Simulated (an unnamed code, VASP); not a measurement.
## LuNO in VASP and in the unnamed code

```
CELL_PARAMETERS angstrom
3.87133 0.00000 0.00000
-1.93567 3.35267 0.00000
0.00000 0.00000 3.38971
ATOMIC_POSITIONS crystal
Lu 0.33333 0.66667 0.00000
N 0.00000 0.00000 0.50000
O 0.66667 0.33333 0.50000
```

Change from the starting cell: species swapped into the TmCuSi type (P-6m2, No. 187).

Alike in both runs: task relaxation of cell and atoms; functional PBE; k mesh 6 × 6 × 6; occupations gaussian, width 0.1 eV; no spin polarisation.

```csv
,VASP,unnamed code
version,VASP 6.6.1,unnamed code
potentials or method,"VASP PAW PBE potentials, release 64 (Lu, N, O)","scalar-relativistic, plane waves, PAW"
plane-wave cutoff (eV),600,420
valence electrons in the cell,36,36
```

|  | VASP | unnamed code | unnamed code less VASP |
| --- | --- | --- | --- |
| gap on the k mesh at the Fermi level, each at its own relaxed structure (eV) | none | none | - |
| relaxed volume (Å³/atom) | 11.24 | 11.23 | -0.008 |
| relaxed cell length with the largest relative difference (Å) | 3.034 | 3.032 | -0.0015 |
| energy change over the relaxation (meV/atom) | -323 | -326 | -2.4 |

A gap of «none» marks a metal or a gap that the smearing closes.

Caveats: the volume moved by over 15 % (VASP). Spin-orbit coupling is left out, which matters for the levels of Lu.

Run times:

- unnamed code: 33 s of wall time on 1 thread of an AMD EPYC 7R43 (Zen 3), started by `dft run input.yaml --threads 1 --pin off --max-ram 2560MiB --backend cpu --events-out ev --progress --plain --runs-dir out`.

Each time is that of a single run on a host shared with other jobs, which can slow it. The unnamed code's time covers its whole relaxation, of 8 steps. The unnamed code was a development build. These times show the scale of the cost.
